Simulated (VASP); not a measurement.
Calculation: PBE GGA, VASP's PBE PAW potentials (set 64) (plane waves; VASP).

Input for VASP

### POSCAR
```
Na2S
1
    0.0000000000     3.3321300000     3.3321300000
    3.3321300000     0.0000000000     3.3321300000
    3.3321300000     3.3321300000     0.0000000000
Na S
2 1
Direct
  0.2500000000   0.2500000000   0.2500000000
  0.7500000000   0.7500000000   0.7500000000
  0.0000000000   0.0000000000   0.0000000000
```

File KPOINTS:
```
Regular mesh
0
G
 6 6 6
0 0 0
```

INCAR:
```
SYSTEM = Na2S
PREC = Accurate
ENCUT = 300
EDIFF = 1E-6
NELM = 100
ALGO = Normal
LREAL = .FALSE.
LASPH = .TRUE.
ISMEAR = -1
SIGMA = 0.02
GGA = PE
LWAVE = .FALSE.
LCHARG = .FALSE.
ISIF = 2
```

POTCAR, in this order: Na_pv S (PBE.64 set). Program: vasp_std.

The run wrote:

OSZICAR:
```
       N       E                     dE             d eps       ncg     rms          rms(c)
DAV:   1     0.114207825240E+03    0.11421E+03   -0.81632E+03   456   0.102E+03
DAV:   2    -0.205660796846E+01   -0.11626E+03   -0.11396E+03   502   0.296E+02
DAV:   3    -0.107023977935E+02   -0.86458E+01   -0.86118E+01   550   0.844E+01
DAV:   4    -0.108305806142E+02   -0.12818E+00   -0.12813E+00   538   0.112E+01
DAV:   5    -0.108332204410E+02   -0.26398E-02   -0.26398E-02   572   0.152E+00    0.369E+00
DAV:   6    -0.100046539149E+02    0.82857E+00   -0.18801E+00   476   0.642E+00    0.290E+00
DAV:   7    -0.995420351812E+01    0.50450E-01   -0.22430E-01   506   0.232E+00    0.191E+00
DAV:   8    -0.996339196402E+01   -0.91884E-02   -0.19217E-02   454   0.125E+00    0.627E-01
DAV:   9    -0.996329963326E+01    0.92331E-04   -0.36733E-04   598   0.162E-01    0.514E-01
DAV:  10    -0.996524206088E+01   -0.19424E-02   -0.58156E-03   448   0.438E-01    0.210E-01
DAV:  11    -0.996520474859E+01    0.37312E-04   -0.20936E-04   532   0.105E-01    0.990E-02
DAV:  12    -0.996524207050E+01   -0.37322E-04   -0.14000E-04   448   0.859E-02    0.649E-02
DAV:  13    -0.996524386957E+01   -0.17991E-05   -0.86611E-06   496   0.216E-02    0.149E-02
DAV:  14    -0.996524345475E+01    0.41482E-06   -0.17272E-06   364   0.948E-03
   1 F= -.99652435E+01 E0= -.99652435E+01  d E =-.350082E-12
```

**OUTCAR**
```
------------------------ aborting loop because EDIFF is reached ----------------------------------------
  FORCE on cell =-STRESS in cart. coord.  units (eV):
  Direction    XX          YY          ZZ          XY          YZ          ZX
  --------------------------------------------------------------------------------------
  Total       -0.5540720     -0.5540720     -0.5540720      0.0000000      0.0000000     -0.0000000
  in kB      -11.9972302    -11.9972302    -11.9972302      0.0000000      0.0000000     -0.0000000
  external PRESSURE =     -11.9972302 kB  Pullay stress =       0.0000000 kB
  volume of cell :       73.99
      direct lattice vectors                 reciprocal lattice vectors
     0.000000000  3.332130000  3.332130000    -0.150054170  0.150054170  0.150054170
     3.332130000  0.000000000  3.332130000     0.150054170 -0.150054170  0.150054170
     3.332130000  3.332130000  0.000000000     0.150054170  0.150054170 -0.150054170
 POSITION                                       TOTAL-FORCE (eV/Angst)
 -----------------------------------------------------------------------------------
      1.66606      1.66606      1.66606        -0.000000      0.000000     -0.000000
      4.99819      4.99819      4.99819         0.000000     -0.000000      0.000000
      0.00000      0.00000      0.00000        -0.000000      0.000000     -0.000000
 -----------------------------------------------------------------------------------
    total drift:                                0.000000      0.000000      0.000000
  FREE ENERGIE OF THE ION-ELECTRON SYSTEM (eV)
  ---------------------------------------------------
  free  energy   TOTEN  =        -9.9652434547 eV

  energy  without entropy=       -9.9652434547  energy(sigma->0) =       -9.96524345
```
(Selected blocks of OUTCAR.)

At this cut-off the stress carries a Pulay error, which pulls relaxed volumes low.

The structure is a typed Na2S crystal (Fm-3m). The cell was not relaxed at this level.
